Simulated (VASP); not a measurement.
A 71-atom supercell of GaN (wurtzite) holds C on the N site with a neighbouring Ga vacancy in charge state +0. It is relaxed twice in the same fixed cell: once without spin polarisation, and once spin-polarised with the total moment held at 2 μB. The first run fills each level equally with both spins, so it can't describe an open-shell singlet. Such singlets and higher moments were not tried. Level of theory: PBE GGA, VASP's PBE PAW potentials (set 64) (plane waves; VASP). Numerical set-up: PREC = Normal, LREAL = Auto, ISYM = 0, EDIFF = 1E-5, 400 eV cut-off, 1×1×1 Γ-centred mesh, Gaussian smearing of 0.050 eV, potentials Ga N C.

The supercell is sampled at Γ alone, which is coarse: total energies, pressure and levels can be off, energies of defects by several tenths of an eV.

### Question
Which of these two states lies lower, and by how much?

### Answer
The state with 2 μB lies lower than the spin-unpolarised one, by 0.35 eV.

The cell is a supercell with a defect, built from GaN (wurtzite).
